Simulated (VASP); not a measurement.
Input:

```xyz
1
Lattice="-1.7827 1.7141 1.7827 1.7827 -1.7141 1.7827 1.7827 1.7141 -1.7827" Properties=species:S:1:pos:R:3 pbc="T T T"
Li     0.0000     0.0000     0.0000
```

Level of theory: PBE GGA, VASP's PBE PAW potentials (set 64) (plane waves; VASP). Settings: 600 eV cut-off, 14×14×14 Γ-centred mesh, first-order Methfessel-Paxton smearing of 0.10 eV, potentials Li_sv.

What does the run give for the energy per atom (σ→0), band gap (on the k-mesh) with the smallest direct gap where there is one?

The band gap (on the k-mesh) is none (metal, semimetal or under 0.01 eV) and the energy per atom (σ→0) is -1.899 eV/atom.

Total energies compare only between runs with the same potentials, cut-off and functional.

The compound is Li in the bcc structure. This cell was strained or had an atom moved on purpose.
